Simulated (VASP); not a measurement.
Input:

```
CELL_PARAMETERS angstrom
      2.39500    -3.63500     0.00000
      2.39500     3.63500     0.00000
      0.00000     0.00000     9.79000
ATOMIC_POSITIONS crystal
  I  0.84368 0.83762 0.87781
  I  0.65733 0.65732 0.38490
  I  0.34996 0.34965 0.60890
  I  0.14903 0.15540 0.12839
```

Calculation: PBE GGA, VASP's PBE PAW potentials (set 64) (plane waves; VASP 6.6.1). Run with 300 eV cut-off, 6×6×3 Γ-centred mesh, Fermi-Dirac smearing of 0.020 eV, potentials I.

Predict the energy per atom (σ→0), largest force.

energy per atom (σ→0): -1.465 eV/atom
largest force: 1.388 eV/Å

Total energies compare only between runs with the same potentials, cut-off and functional.

The structure is a typed I crystal. The cell was not relaxed at this level, atoms are displaced from their ideal sites.
